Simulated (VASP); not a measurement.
# Band-edge properties of SnMo (Fm-3m), part 3 of 3

Aim: the gap of SnMo, the masses at its band edges and their response to strain. The cell is generated by rule, not measured, and may not be a known phase.

VASP 6.6.1, plane waves and PAW; the level of theory is named at each step.

Still holding for the runs below: The k-mesh is coarse for a metal.

So far. Step 3 (Bands on a dense mesh): At -20.5 GPa the cell is away from the equilibrium volume of this level: left free, it would shrink.

The structure was built from a prototype and need not be the compound's stable phase.

## Step 6: Bands with HSE06

This step: HSE06; plane waves and PAW (Mo_sv, Sn_d); invented cell (VASP 6.6.1).

A quarter of screened exact exchange corrects much of the semilocal gap error; its cost forces a coarser mesh.

File INCAR:

```
SYSTEM = SnMo
PREC = Accurate
ENCUT = 400
EDIFF = 1E-06
NELM = 100
ISMEAR = 0
SIGMA = 0.02
LREAL = .FALSE.
ALGO = Normal
LHFCALC = .TRUE.
AEXX = 0.25
GGA = PE
HFSCREEN = 0.2
LASPH = .TRUE.
NBANDS = 20
PRECFOCK = Fast
LORBIT = 11
LWAVE = .FALSE.
LCHARG = .FALSE.
KPAR = 4
ISIF = 2
```

File POSCAR:

```
SnMo
1.0
    0.0000000000      2.9500000000      2.9500000000
    2.9500000000      0.0000000000      2.9500000000
    2.9500000000      2.9500000000      0.0000000000
Mo Sn
1 1
Direct
    0.0000000000      0.0000000000      0.0000000000
    0.5000000000      0.5000000000      0.5000000000
```

File KPOINTS:

```
Automatic mesh
0
Gamma
4 4 4
0 0 0
```

File KPOINTS_OPT:

```
Line mode
8
Line-mode
Reciprocal
  0.00000000   0.00000000   0.00000000 GAMMA
  0.50000000   0.00000000   0.50000000 X

  0.50000000   0.00000000   0.50000000 X
  0.50000000   0.25000000   0.75000000 W

  0.50000000   0.25000000   0.75000000 W
  0.37500000   0.37500000   0.75000000 K

  0.37500000   0.37500000   0.75000000 K
  0.00000000   0.00000000   0.00000000 GAMMA

  0.00000000   0.00000000   0.00000000 GAMMA
  0.50000000   0.50000000   0.50000000 L

  0.50000000   0.50000000   0.50000000 L
  0.62500000   0.25000000   0.62500000 U

  0.62500000   0.25000000   0.62500000 U
  0.50000000   0.25000000   0.75000000 W

  0.50000000   0.25000000   0.75000000 W
  0.50000000   0.50000000   0.50000000 L

  0.50000000   0.50000000   0.50000000 L
  0.37500000   0.37500000   0.75000000 K

  0.62500000   0.25000000   0.62500000 U
  0.50000000   0.00000000   0.50000000 X
```

The projector-augmented-wave data sets are Mo_sv and Sn_d (LDA family, release 64).

The WAVECAR or CHGCAR of an earlier step is read.

Run with:

```console
$ mpirun -np 4 vasp_std
```

Log:

```text
[banner, memory and clock lines left out]
running    4 mpi-ranks, on    1 nodes
 distrk:  each k-point on    1 cores,    4 groups
 distr:  one band on    1 cores,    1 groups

 POSCAR found type information on POSCAR MoSn
 POSCAR found :  2 types and       2 ions
 [... a notice as in an earlier step ...]

 LDA part: xc-table for (Slater+PW92), standard interpolation
 found WAVECAR, reading the header
 POSCAR, INCAR and KPOINTS ok, starting setup
 FFT: planning ... GRIDC
 FFT: planning ... GRID_SOFT
 FFT: planning ... GRID
 reading WAVECAR
 the WAVECAR file was read successfully
 initial charge from wavefunction
 entering main loop
       N       E                     dE             d eps       ncg     rms          rms(c)
DAV:   1    -0.145351300809E+02   -0.14535E+02   -0.49514E-01   348   0.628E+00    0.112E+00
DAV:   2    -0.145195730683E+02    0.15557E-01   -0.69233E-02   340   0.226E+00    0.506E-01
DAV:   3    -0.145254028531E+02   -0.58298E-02   -0.63026E-03   352   0.412E-01    0.474E-01
DAV:   4    -0.145267043038E+02   -0.13015E-02   -0.60663E-03   360   0.436E-01    0.318E-01
DAV:   5    -0.145268384336E+02   -0.13413E-03   -0.54118E-04   332   0.131E-01    0.198E-01
DAV:   6    -0.145267493668E+02    0.89067E-04   -0.12952E-04   340   0.112E-01    0.115E-01
DAV:   7    -0.145267348712E+02    0.14496E-04   -0.13976E-05   380   0.285E-02    0.697E-02
DAV:   8    -0.145267278845E+02    0.69867E-05   -0.43000E-06   296   0.174E-02    0.421E-02
DAV:   9    -0.145267265515E+02    0.13330E-05   -0.14097E-06   180   0.122E-02    0.250E-02
DAV:  10    -0.145267263020E+02    0.24946E-06   -0.72927E-07   180   0.855E-03
   1 F= -.14526726E+02 E0= -.14526064E+02  d E =-.132554E-02
 Start KPOINTS_OPT (optional k-point list driver)
k-point batch [1-8\80]
       N       E                     dE             ncg
DAV:   1    -0.966326745186E+03   -0.43847E+04      332
DAV:   2    -0.317491436412E+04   -0.22086E+04      324
DAV:   3    -0.334419892266E+04   -0.16928E+03      356
DAV:   4    -0.335072152760E+04   -0.65226E+01      356
DAV:   5    -0.335086418175E+04   -0.14265E+00      360
DAV:   6    -0.335086903815E+04   -0.48564E-02      352
DAV:   7    -0.335086934698E+04   -0.30883E-03      448
DAV:   8    -0.335086935318E+04   -0.61976E-05      280
DAV:   9    -0.335086935330E+04   -0.12477E-06      204
[...]
k-point batch [73-80\80]
       N       E                     dE             ncg
DAV:   1    -0.987912945921E+03   -0.79259E+04      328
DAV:   2    -0.318214189766E+04   -0.21942E+04      332
DAV:   3    -0.334753964785E+04   -0.16540E+03      344
DAV:   4    -0.335412713322E+04   -0.65875E+01      352
DAV:   5    -0.335425193544E+04   -0.12480E+00      352
DAV:   6    -0.335425648323E+04   -0.45478E-02      392
DAV:   7    -0.335425666635E+04   -0.18313E-03      424
DAV:   8    -0.335425667002E+04   -0.36691E-05      272
DAV:   9    -0.335425667013E+04   -0.10138E-06      188
```

It took 9.6 min on 4 MPI ranks of Intel Xeon Platinum 8259CL at 2.50GHz (Skylake/Cascade Lake), shared host; peak memory 1 GiB.

OUTCAR, selected parts (step 6):

```text
   k-points           NKPTS =      8   k-points in BZ     NKDIM =     64   number of bands    NBANDS=     20

   NELECT =      28.0000    total number of electrons

  exchange ACFDT corr.  =         0.00000000  see jH, gK, PRB 81, 115126

 E-fermi :   7.1184

 k-point     1 :       0.0000    0.0000    0.0000
  band No.  band energies     occupation
    ...
     11       6.2484      2.00000
     12       6.2484      2.00000
     13       6.2484      2.00000
     14       6.3903      2.00000
     15       6.3903      2.00000
     16      10.2266      0.00000
     17      10.2266      0.00000
     18      10.2266      0.00000
     19      14.4750      0.00000
     20      15.2926      0.00000

  Total       -6.1763532     -6.1763532     -6.1763532      0.0000000     -0.0000000      0.0000000
  in kB     -192.7288191   -192.7288191   -192.7288191      0.0000000     -0.0000000      0.0000000
  external PRESSURE =    -192.7288191 kB  Pullay stress =       0.0000000 kB

 POSITION                                       TOTAL-FORCE (eV/Angst)
 -----------------------------------------------------------------------------------
      0.00000      0.00000      0.00000        -0.000000      0.000000      0.000000
      2.95000      2.95000      2.95000         0.000000     -0.000000     -0.000000
 -----------------------------------------------------------------------------------
    total drift:                                0.000001      0.000001      0.000001

  FREE ENERGIE OF THE ION-ELECTRON SYSTEM (eV)
  ---------------------------------------------------
  free  energy   TOTEN  =       -14.5267263020 eV

  energy  without entropy=      -14.5254007659  energy(sigma->0) =      -14.52606353

[... 7 parts as in an earlier step ...]

[... 9 further parts left out ...]
```

The k-mesh is coarse for exact exchange; levels may shift by about 0.1 eV on a finer one.

This step gave:

```yaml
scf_cycles: 10
free_energy_toten: -14.53 eV
energy_at_zero_smearing: -14.53 eV
fermi_energy: 7.118 eV
pressure: -19.27 GPa
```

The electronic bands at the labelled points (eV, zero at the Fermi level; # counts the bands kept):

```
          point      #1     #2     #3     #4     #5     #6    #7    #8
              Γ  -10.11  -0.87  -0.87  -0.87  -0.73  -0.73  3.11  3.11
0.57 of the way   -8.75  -3.20  -1.54  -0.72  -0.72  -0.37  2.49  2.49
              X   -7.90  -3.19  -1.89  -0.13   0.27   0.27  0.90  0.90
0.43 of the way   -7.77  -3.12  -2.17  -1.50   0.55   0.90  0.92  0.96
              W   -7.52  -2.78  -2.78  -2.64   0.90   0.98  0.98  1.12
0.57 of the way   -7.57  -3.03  -2.96  -2.05   0.26   0.69  1.26  1.61
              K   -7.59  -3.11  -3.01  -1.80  -0.05   0.64  1.33  1.70
0.43 of the way   -8.48  -3.31  -2.31  -2.16  -0.21   0.31  1.74  2.66
              Γ  -10.11  -0.87  -0.87  -0.87  -0.73  -0.73  3.11  3.11
0.43 of the way   -9.44  -1.97  -1.68  -1.68  -0.44  -0.44  1.58  4.56
              L   -7.51  -4.95  -2.60  -2.60   0.36   0.36  1.19  5.20
0.43 of the way   -7.51  -4.54  -2.65  -2.42   0.32   0.40  1.07  3.97
              U   -7.59  -3.11  -3.01  -1.80  -0.05   0.64  1.33  1.70
0.43 of the way   -7.57  -3.03  -2.96  -2.05   0.26   0.69  1.26  1.61
              W   -7.52  -2.78  -2.78  -2.64   0.90   0.98  0.98  1.12
0.43 of the way   -7.52  -4.03  -2.69  -2.30   0.38   0.46  0.99  3.19
              L   -7.51  -4.95  -2.60  -2.60   0.36   0.36  1.19  5.20
0.43 of the way   -7.51  -4.54  -2.65  -2.42   0.32   0.40  1.07  3.97
              K   -7.59  -3.11  -3.01  -1.80  -0.05   0.64  1.33  1.70
      jump to U   -7.59  -3.11  -3.01  -1.80  -0.05   0.64  1.33  1.70
0.57 of the way   -7.83  -3.15  -2.09  -0.88  -0.03   0.85  0.98  1.19
              X   -7.90  -3.19  -1.89  -0.13   0.27   0.27  0.90  0.90
```

Of the projections kept (Mo, Sn), the largest for each band there; the rest of the weight can lie on other orbitals:

```
point       #1       #2       #3       #4       #5       #6       #7       #8
    Γ  Sn 0.84  Mo 0.96  Mo 0.96  Mo 0.96  Mo 0.94  Mo 0.94  Sn 0.94  Sn 0.94
    X  Sn 0.78  Sn 0.81  Mo 0.94  Mo 0.95  Sn 0.86  Sn 0.86  Mo 1.00  Mo 1.00
    W  Sn 0.82  Mo 0.51  Mo 0.51  Mo 0.64  Mo 1.00  Mo 0.83  Mo 0.83  Mo 0.88
    K  Sn 0.82  Mo 0.58  Sn 0.63  Mo 0.72  Mo 0.83  Mo 1.00  Mo 0.94  Mo 0.87
    Γ  Sn 0.84  Mo 0.96  Mo 0.96  Mo 0.96  Mo 0.94  Mo 0.94  Sn 0.94  Sn 0.94
    L  Sn 0.95  Mo 0.51  Mo 0.74  Mo 0.74  Mo 1.00  Mo 1.00  Mo 0.95  Sn 0.87
```

The electronic bands as a text plot (rows in eV, shown from -8.0 to 1.8 only):

```
    1.6 |        *     *******       *         *** *          *
    1.2 |       *   ******            **************************
    0.8 |        *********                    *******        ****
    0.3 |        ***   *  ****          ******  *   *********   *
   -0.1 |      ***      ** ****       **      **             ***
   -0.5 |  *****  *           **    **                          *
   -0.9 |******                *****                           *
   -1.3 |  **                  *    *
   -1.7 |  * ***** *     *    **     *         *              *
   -2.1 |         ***  ** * ***      **      ** *   *      *** **
   -2.5 |   *       ***    ****        ******    *** *******
   -2.9 |           *******           *      ********       ***
   -3.3 |    *******        **                *    *         * **
   -3.7 |                 **           *     *      *       *
   -4.1 |                                                  *
   -4.5 |                               *   *        **   *
   -4.9 |                                ***           ***
   -5.4 |
   -5.8 |
   -6.2 |
   -6.6 |
   -7.0 |
   -7.4 |            **** *              ****** **************
   -7.8 |       *****    * *            *      *              ***
         Γ       X    W  K        Γ      L     U  W     L   K|U X
```

## Step 7: What came out

| Item | Value |
| --- | --- |
| gap, LDA | none |
| gap with spin-orbit coupling | none |
| gap, HSE06 without spin-orbit coupling | none |

**Reading.** At this level the bands overlap or touch. Masses were not obtained, since there is no gap at this level. The strain response was not obtained, since there is no gap at this level.

[Lines on the potential files, build, host, timing and source positions are cut from VASP's logs without a mark.]

[Logs are printed without paths, hosts, clocks, repeated set-up lines and the standing remarks that a program may print on its own settings, such as how far it seeks lower states.]

[Hosts, paths, dates, database ids (printed as entryN), source tags and the programs' standing remarks are cut or masked in the printed files.]

[In band tables of VASP the shares of atoms and orbitals are scaled to a sum of 1 inside the atoms' spheres.]
